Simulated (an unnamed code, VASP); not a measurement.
**Cross-check of Si27C26O (O_C) between VASP and the unnamed code**

One calculation is typed for both programs; each brings its own data sets. How far apart do they land? The cell is taken from a series of runs on this material, whose earlier steps may have relaxed, scaled, displaced or heated it; both programs get it as it stands.

Main program and level: unnamed code; plane waves, with VASP 6.6.1 beside it; r2SCAN.

## 1. The starting structure

The cell holds 54 atoms: 27 Si, 26 C and 1 O. Cell: a = 9.242 Å, b = 9.242 Å, c = 9.242 Å, α = 60.0°, β = 60.0°, γ = 60.0°. It derives from SiC (SiC (F-43m)). Nearest the centre at fractional (0.417, 0.417, 0.417): O54 at 0.01 Å, Si14 at 2.00 Å, Si15 at 2.01 Å, Si17 at 2.01 Å, Si23 at 2.02 Å, C32 at 3.07 Å, C33 at 3.07 Å, C35 at 3.07 Å. The cell carries charge +1.

Coordinates:

```xyz
54
Lattice="0.0000 6.5349 6.5349 6.5349 0.0000 6.5349 6.5349 6.5349 0.0000" Properties=species:S:1:pos:R:3 pbc="T T T"
Si   13.0633    6.5338    6.5354
Si    2.1746    2.1800    0.0142
Si   10.8903    4.3606    6.5349
Si    2.1746    0.0124    2.1816
Si    4.3418    2.1799    2.1815
Si    6.5300   10.8940    8.7048
Si   10.8904    6.5333    4.3624
Si    6.5301    8.7031   10.8954
Si    8.7206   10.8936   10.8951
Si    0.0072    2.1797    2.1815
Si    2.1748    4.3469    2.1816
Si   10.8889    6.5354    8.7047
Si    2.1747    2.1797    4.3486
Si    4.2866    4.2918    4.2931
Si    6.6009    6.6061    4.2875
Si   10.8889    8.7032    6.5371
Si    6.6015    4.2852    6.6081
Si    8.7206    6.5355    6.5372
Si   13.0629   10.8954   10.8971
Si    8.6980    6.5354   10.8954
Si   10.8886    8.7258   10.8951
Si    8.6979   10.8941    6.5369
Si    4.2797    6.6074    6.6089
Si    6.5299    8.7257    6.5370
Si   10.8886   10.8934    8.7273
Si    6.5301    6.5353    8.7272
Si    8.7095    8.7145    8.7161
C     1.0838    1.0892    1.0908
C     3.2662    3.2714    1.0908
C     5.4422    5.4475    1.0922
C     3.2662    1.0891    3.2730
C     5.4505    3.2769    3.2785
C     7.6138    5.4385    3.2774
C     5.4423    1.0905    5.4491
C     7.6140    3.2755    5.4400
C     9.7988    5.4473    5.4490
C     1.0838    3.2714    3.2729
C     3.2718    5.4557    3.2784
C     5.4333    7.6190    3.2774
C     3.2719    3.2769    5.4573
C     7.6134    7.6186    5.4580
C     5.4334    3.2757    7.6207
C     7.6135    5.4565    7.6203
C     9.7986    7.6263    7.6278
C     1.0854    5.4476    5.4490
C     3.2706    7.6192    5.4401
C     5.4420    9.8039    5.4490
C     3.2706    5.4386    7.6208
C     5.4512    7.6189    7.6204
C     7.6210    9.8037    7.6278
C     5.4421    5.4473    9.8055
C     7.6210    7.6261    9.8052
C     9.7981    9.8030    9.8045
O     5.4401    5.4436    5.4441
```

## 2. The unnamed code: single point, r2SCAN

The unnamed code runs on its PAW soft_1 files.

A single point takes one fixed geometry, so differences don't come from the geometry; what else differs is listed under the comparison.

input.yaml reads:

```yaml
crystal:
  checkpoint: "../qp1_M1.relax.run"
  host: checkpoint
total_charge: 1
basis:
  ecutwfc: 500
  xc_grid: 2
hamiltonian:
  xc: r2scan
  pseudopotentials: { kind: paw, paw: { folder: soft_1 } }
kpoints:
  mp_grid: { grid: [2, 2, 2], shift: [0.5, 0.5, 0.5] }
magnetization:
  spin_polarized: true
  initial_magnetization: 1
  spin_locking: { lock_magnetization: hard }
scf:
  occupations: { method: fixed }
  max_iter: 60
output:
  forces: true
  eigenvalues: true
  charged_corrections:
    epsilon: 7.06
    static_epsilon: 10.43
    defect_position: [0.416667, 0.416667, 0.416667]
  eigenstates: { localisation: true }
  populations: true
  efg: {}
  band_densities: [{ bands: [v1, v1] }, { bands: [c1, c1] }]
  write_density: true
  write_potential: true
  volumetric_format: npy
checkpoint:
  read: "../qp1_M1.relax.run"
  write: "../qp1_M1.point.run"
  compress: false
  write_wavefunctions: false
  write_every: 100000
```

Run with:

```bash
$ dft run input.yaml --threads 4 --pin off --max-ram 7536MiB --backend cpu --events-out ev --progress --plain --runs-dir out
```

Numbers of over 12 decimals in the logs are rounded to 6 here.

Output:

```text
Warning: This run holds its total moment fixed (magnetization.spin_locking.lock_magnetization: hard) and mixes its density by anderson or broyden (scf.mixing.algorithm, typed or taken by auto). Slabs with a fixed moment have converged under broyden above another state at the same moment, at the default mixing steps and at smaller ones, and under scf.lower_state_search: standard, light or off a state that such a mixer [...]
crystal.checkpoint: the structure is that of <dir>, a `relax` run, at its step 5: its result, under r2scan at a charge of 1 e; 54 atoms read, 0 with a starting moment; crystal.structure_sha256 for this input is
Engine: dft, aarch64-unknown-linux-gnu
Pseudopotentials: kind: paw
Pseudopotential: Si, paw, valence charge 4, recommended cutoff 500 eV (meta_gga), soft_1/Si.paw
Pseudopotential: C, paw, valence charge 4, recommended cutoff 500 eV (meta_gga), soft_1/C.paw
Pseudopotential: O, paw, valence charge 6, recommended cutoff 500 eV (meta_gga), soft_1/O.paw
Functional definition: r2SCAN
  parameter k0 = 0.174
  parameter k1 = 0.065
  parameter a1 = 4.9479
  exchange = r2scan_x(k0 = k0, k1 = k1, a1 = a1)
  correlation = r2scan_c
Crystal: 54 atoms, lattice volume = 558.142 Å³
Basis set: ecut = 500 eV, 14163 PW (Γ), exchange–correlation on 144×144×144 points (8 copies of the dense FFT grid, shifted against one another)
Bands: 163, of which v1, the nominal top of the filled ones, is band 109 counted from 1 (108 counted from 0)
Symmetry: 1 space group operations
Space group: P1 (ITA 1), of the structure as read, at distance tolerance 8.2e-5 Å
Magnetic group: BNS 1.1 (UNI 1), of the structure as read, at distance tolerance 8.2e-5 Å
k-points: 4 of 8 (time reversal used)
Non-local potential: Si, projectors of the file, l = 0: 2, l = 1: 2, l = 2: 1
Non-local potential: C, projectors of the file, l = 0: 2, l = 1: 2, l = 2: 1
Non-local potential: O, projectors of the file, l = 0: 2, l = 1: 2, l = 2: 1
PAW form: soft (Blöchl's): semilocal exchange-correlation on the pseudo side does not see the compensation charge
PAW frozen core: Si, regenerated for the run's functional (the file was generated under x = pbe(κ = 0.804, μ = 0.219515), c = pbe(β = 0.066725))
PAW frozen core: C, regenerated for the run's functional (the file was generated under x = pbe(κ = 0.804, μ = 0.219515), c = pbe(β = 0.066725))
PAW frozen core: O, regenerated for the run's functional (the file was generated under x = pbe(κ = 0.804, μ = 0.219515), c = pbe(β = 0.066725))
PAW one-centre angular grid: Si, 302 points (default); XC on 160 Gauss nodes
PAW one-centre angular grid: C, 302 points (default); XC on 219 of its mesh's 2255 points in the sphere
PAW one-centre angular grid: O, 302 points (default); XC on 160 Gauss nodes
Initial density: read from a saved state, or passed on in memory by an earlier SCF of this step, an earlier step, the calling program or the single point that the run made first
Stability of the state it starts from, as read at its close in the collinear treatment: not read, because the mixer in use, unlike msr1, does not test its closes by its own steps (another_mixer); its run was given moments
Starting moments: Σ|m| = 1 μB on 54 of 54 sites; this step starts from the density that it was given
Initial wavefunctions: those read from a saved state, or passed on in memory by an earlier step or the calling program
Functional: x = r2scan, c = r2scan; τ floored in thin density (d = 2e-4 eV/Å³)
SCF iter   1: F=—  HF=-24392.012075 eV  |F-HF|=—  |Δ(HF+E_count)|=         —  Δρ=8.88e-7 (↑8.88e-7 ↓8.87e-7)  dr2=1.30e-8  dr2_τ=8.13e-11  dr2_m=1.29e-12  M=1.000 μB ∫|m|=1.087 μB  β_m=1.20  ethr=1.90e-11  ⟨swp⟩=3.0  Hψ=3056  notcnv=0
preconditioner: auto → Resta (q_TF=auto, 2.331 Å⁻¹)  ε∞=4.3  [insulator: Δε(μ)=0.910 eV  Ē_g=12.713 eV  n_scr=112 (ndim 8)  ℏωp=23.0 eV  f_vac=0.000  ε∞_Penn≈4.3]
spin=Collinear: Resta preconditioning applied to the charge; magnetization (m = ρ↑ − ρ↓) channel mixes plain (no charge-response kernel on spin).
SCF iter   2: F=-24392.012075 eV  HF=-24392.012075 eV  |F-HF|=3.60e-9  |Δ(HF+E_count)|=   2.60e-9  Δρ=6.64e-7 (↑6.64e-7 ↓6.63e-7)  dr2=7.12e-9  dr2_τ=4.53e-11  dr2_m=1.31e-13  M=1.000 μB ∫|m|=1.087 μB  ethr=6.00e-12  ⟨swp⟩=7.0  Hψ=5826  notcnv=0
SCF 1 converged in 2 iterations: F = -24392.012075 eV  dr2 = 7.12e-9
[...]
F (periodic)     = -24392.012075  (uncorrected; the corrections below are reported, never added to it)
  E_corr1          = +0.357746  (monopole, q²α_M/2εL)
  F Makov-Payne    = n/a  (the rows are of the electrons' constant alone; dft place-levels tells what screens the charge)
  no potential alignment in this run, which stands beside a crystal: run the host's input off dft write-host-input, and read the two finished runs by dft place-levels (neither reads a slab, a wire or a sheet, whose cell leaves a vacuum)
--- Band table (eV; the first three rows and the last of 8) ---
  k-point 0 ↑: bands = [... 105 lower, 8.6726, 9.1996, 9.1998, 11.2637, 12.1880, 12.1895, 12.6129, 12.9330, ... 50 higher]
  k-point 1 ↑: bands = [... 105 lower, 8.6502, 8.8571, 9.0678, 11.2778, 12.2999, 12.7288, 12.9219, 13.3829, ... 50 higher]
  k-point 2 ↑: bands = [... 105 lower, 8.6501, 8.8571, 9.0678, 11.2779, 12.3002, 12.7294, 12.9214, 13.3830, ... 50 higher]
  k-point 3 ↓: bands = [... 105 lower, 8.6584, 8.8689, 9.0751, 11.4288, 12.4328, 12.8224, 13.0379, 13.4626, ... 50 higher]
--- Löwdin populations: 54 sites ---
  site symbol       q [e]    m [muB]
     0     Si      2.9379     0.0112
     1      C      4.9651     0.0064
     2     Si      2.9429     0.0235
     3      C      4.9642     0.0050
     4     Si      2.9383     0.0119
     5      C      4.9675     0.0052
     6     Si      2.9429     0.0234
     7      C      4.9641     0.0050
     8     Si      2.9403     0.0189
     9      C      4.9586     0.0033
    10     Si      2.9348     0.0168
    11      C      4.9576     0.0007
    12     Si      2.9383     0.0119
    13      C      4.9675     0.0052
    14     Si      2.9348     0.0169
    15      C      4.9575     0.0007
    16     Si      2.9349     0.0181
    17      C      4.9674     0.0051
    18     Si      2.9428     0.0234
    19      C      4.9641     0.0050
    20     Si      2.9403     0.0189
    21      C      4.9585     0.0033
    22     Si      2.9347     0.0168
    23      C      4.9576     0.0007
[...]
46     Si      2.9347     0.0166
    47      C      4.9626     0.0030
    48     Si      2.9348     0.0181
    49      C      4.9675     0.0052
    50     Si      2.9346     0.0166
    51      C      4.9627     0.0030
    52     Si      2.9344     0.0114
    53      C      4.9630     0.0037
  spilling = 0.010409 (of n_electrons = 217.000000)
--- Band densities, each state counted as filled ---
  window                                       electrons  max residual (eV)  cut levels
  bands: [v1, v1]                    1.000000 + 1.000000             2.6e-5           0
  bands: [c1, c1]                    1.000000 + 1.000000             1.4e-5           0
```

Elapsed: 49 s, on 4 threads of Arm Neoverse V2, shared host; peak memory 2.6 GiB.

## 3. VASP: single point, r2SCAN

The same cell, functional and mesh now go to VASP, with its own data sets.

Lines of VASP's logs that name or quote its potential files are left out.

INCAR reads:

```
SYSTEM = Si27C26O
PREC = Accurate
ENCUT = 580
EDIFF = 1E-06
NELM = 200
ISMEAR = 0
SIGMA = 0.01
LREAL = Auto
ALGO = Normal
METAGGA = R2SCAN
LASPH = .TRUE.
NELECT = 217
NBANDS = 152
ISPIN = 2
MAGMOM = 0 0.01 0 0.01 0 0 0 0 0 0.01 0 0 0 0.01 0.02 0 0.02 0 0 0 0 0 0.02 0 0 0 0 0 0 0 0 0 -0 0 -0 0 0 0 -0 0 0 -0 0 0 0 -0 0 -0 0 0 0 0 0 0.02
LORBIT = 11
LWAVE = .FALSE.
LCHARG = .FALSE.
ISIF = 2
ISYM = 0
NUPDOWN = 1
GGA_COMPAT = .FALSE.
LMIXTAU = .TRUE.
KPAR = 4
```

POSCAR reads:

```
Si27C26O
1.0
    0.0000000000      6.5348887282      6.5348887282
    6.5348887282      0.0000000000      6.5348887282
    6.5348887282      6.5348887282      0.0000000000
Si C O
27 26 1
Direct
    0.0004522017      0.9996315343      0.9993749812
    0.0014935159      0.0006723092      0.3320949495
    0.0003984638      0.9995984927      0.6668872644
    0.0014811872      0.3323507629      0.0004172307
    0.0015026402      0.3323258402      0.3320822822
    0.9999234380      0.3321230458      0.6671252505
    0.0004014188      0.6671472615      0.9993574508
    0.9998974954      0.6673743015      0.3318889527
    0.9998674640      0.6673508961      0.6671158400
    0.3331372264      0.0006813229      0.0004139319
    0.3331105940      0.0007217406      0.3320693984
    0.3329209987      0.9991111051      0.6671608110
    0.3331051834      0.3323395447      0.0004504573
    0.3288727979      0.3280792375      0.3278738166
    0.3284410791      0.3276457141      0.6824510792
    0.3329398363      0.6674012521      0.9988702174
    0.3283748840      0.6828281654      0.3273699773
    0.3329891967      0.6673572029      0.6671044859
    0.6679278317      0.9996000994      0.9993399306
    0.6681691263      0.9991021944      0.3319071484
    0.6681253114      0.9990929901      0.6671368222
    0.6681948634      0.3321161572      0.9988728007
    0.6837582373      0.3275708918      0.3273311089
    0.6681604122      0.3321589970      0.6670813061
    0.6681139456      0.6673731166      0.9988534313
    0.6681417713      0.6673346489      0.3319261627
    0.6672761003      0.6665052753      0.6662640893
    0.0838681753      0.0830515427      0.0828042703
    0.0838576794      0.0830593765      0.4167486271
    0.0839701747      0.0831616938      0.7496301897
    0.0838504558      0.4169960241      0.0828131437
    0.0845414556      0.4171502995      0.4169102588
    0.0843230272      0.4172062318      0.7478960583
    0.0839579580      0.7498919683      0.0829212182
    0.0842865598      0.7481756559      0.4169496890
    0.0839680252      0.7498591946      0.7495968790
    0.4177937742      0.0830425707      0.0828077969
    0.4179303788      0.0837397469      0.4169279562
    0.4179945501      0.0835268774      0.7478989643
    0.4179312715      0.4171633506      0.0835195698
    0.4180065039      0.4172101554      0.7478343578
    0.4179879132      0.7481658095      0.0832722878
    0.4180120969      0.7480786811      0.4169730350
    0.4174167528      0.7498327914      0.7495980979
    0.7506802472      0.0831590982      0.0829310966
    0.7489596164      0.0835114043      0.4169672332
    0.7506475432      0.0831776861      0.7495855259
    0.7489656347      0.4172126398      0.0832749631
    0.7489095905      0.4172051953      0.4169663757
    0.7506203206      0.4166191251      0.7495818515
    0.7506443536      0.7498432455      0.0829321721
    0.7506033165      0.7498284458      0.4163783234
    0.7505419410      0.7497963544      0.7495532416
    0.4168085661      0.4162686416      0.4161977150
```

KPOINTS reads:

```
Points of the shifted mesh
8
Reciprocal
 0.2500000000  0.2500000000  0.2500000000 1
 0.2500000000  0.2500000000  0.7500000000 1
 0.2500000000  0.7500000000  0.2500000000 1
 0.2500000000  0.7500000000  0.7500000000 1
 0.7500000000  0.2500000000  0.2500000000 1
 0.7500000000  0.2500000000  0.7500000000 1
 0.7500000000  0.7500000000  0.2500000000 1
 0.7500000000  0.7500000000  0.7500000000 1
```

PAW data sets: Si, C and O (PBE family, release 64).

Run with:

```bash
$ mpirun -np 8 vasp_std
```

Output:

```text
[banner, memory and clock lines left out]
running    8 mpi-ranks, on    1 nodes
[...]
|                                                                             |
|           W    W    AA    RRRRR   N    N  II  N    N   GGGG   !!!           |
|           W    W   A  A   R    R  NN   N  II  NN   N  G    G  !!!           |
|           W    W  A    A  R    R  N N  N  II  N N  N  G       !!!           |
|           W WW W  AAAAAA  RRRRR   N  N N  II  N  N N  G  GGG   !            |
|           WW  WW  A    A  R   R   N   NN  II  N   NN  G    G                |
|           W    W  A    A  R    R  N    N  II  N    N   GGGG   !!!           |
|                                                                             |
|     For optimal performance we recommend to set                             |
|       NCORE = 2 up to number-of-cores-per-socket                            |
|     NCORE specifies how many cores store one orbital (NPAR=cpu/NCORE).      |
|     This setting can greatly improve the performance of VASP for DFT.       |
[...]
DAV:   5    -0.610498755249E+03   -0.35487E-01   -0.35448E-01  6024   0.138E+00BRMIX: very serious problems
 the old and the new charge density differ
 old charge density:   218.00000 new  217.00000
BRMIX: very serious problems
 the old and the new charge density differ
 old charge density:   218.00000 new  217.00000
BRMIX: very serious problems
 the old and the new charge density differ
 old charge density:   218.00000 new  217.00000
BRMIX: very serious problems
 the old and the new charge density differ
 old charge density:   218.00000 new  217.00000
    0.475E+01
DAV:   6    -0.548490876189E+03    0.62008E+02   -0.14157E+02  5680   0.229E+01    0.267E+01
DAV:   7    -0.520732169368E+03    0.27759E+02   -0.11951E+01  5744   0.858E+00    0.107E+01
DAV:   8    -0.525926334221E+03   -0.51942E+01   -0.12858E+01  5648   0.868E+00    0.614E+00
DAV:   9    -0.526310528427E+03   -0.38419E+00   -0.31715E+00  5640   0.513E+00    0.192E+00
[...]
DAV:  21    -0.528301630555E+03   -0.11971E-05   -0.53190E-06  5456   0.705E-03    0.270E-03
DAV:  22    -0.528301631556E+03   -0.10015E-05   -0.26353E-07  2864   0.162E-03    0.169E-03
DAV:  23    -0.528301631835E+03   -0.27873E-06   -0.14862E-07  2816   0.111E-03
   1 F= -.52830163E+03 E0= -.52830163E+03  d E =-.358206E-12  mag=     1.0000
```

From OUTCAR (step 3):

```text
  FREE ENERGIE OF THE ION-ELECTRON SYSTEM (eV)
  ---------------------------------------------------
  free  energy   TOTEN  =      -528.3016318349 eV

  energy  without entropy=     -528.3016318349  energy(sigma->0) =     -528.30163183

 magnetization (x)
# of ion       s       p       d       tot
------------------------------------------
    1        0.000   0.003   0.000   0.003
    2        0.002   0.004   0.000   0.006
    3        0.000   0.003   0.000   0.003
    4        0.002   0.004   0.000   0.006
    5        0.001   0.003   0.000   0.004
    6        0.001   0.003   0.000   0.004
    7        0.000   0.003   0.000   0.003
    8        0.001   0.003   0.000   0.004
    9        0.001   0.004   0.000   0.005
   10        0.002   0.004   0.000   0.006
   11        0.001   0.003   0.000   0.004
   12        0.001   0.003   0.000   0.004
   13        0.001   0.003   0.000   0.004
[...]
--------------------------------------------------
tot          0.099   0.159   0.000   0.258
```

The run ends at a pressure of -4.10 GPa, with forces up to 0.032 eV/Å.

## 4. Comparison

Known differences besides the potentials themselves: VASP starts from the moments at which the unnamed code ended; VASP keeps PBE cores, the unnamed code makes them for the functional; fixed occupations in the unnamed code, narrow Gaussian smearing in VASP; the cutoff is 500 eV in the unnamed code and 580 eV in VASP (PREC = Accurate, projectors in real space). Total energies have different zeros and are not compared.

Compared:

```csv
quantity,unnamed code,VASP,difference
"total moment, fixed by the input (μB)",1.00,1.00,0.00
```

The largest component of a force difference here is 19 meV/Å. The cell carries a charge of +1 e against a uniform background, so its pressure also hangs on how the neutralising background is counted, and in a defect's cell a gap may be the spacing between its levels.

## 5. What came out

```json
{
  "difference in total moment, fixed by the input (single point, r2SCAN)": "0 μB"
}
```

**Reading.** The difference in total moment, fixed by the input is 0 μB (single point, r2SCAN). The single point, r2SCAN pair compares unlike magnetic states, so its differences don't measure the programs. How closely two codes agree says nothing of how well the functional describes the real material.

[Lines on the potential files, build, host, timing and source positions are cut from VASP's logs without a mark.]

[Logs are printed without paths, hosts, clocks, repeated set-up lines and the standing remarks that a program may print on its own settings, such as how far it seeks lower states.]

[Hosts, paths, dates, database ids (printed as entryN), source tags and the programs' standing remarks are cut or masked in the printed files.]

[VASP runs that did not converge can be left out without a line of their own.]
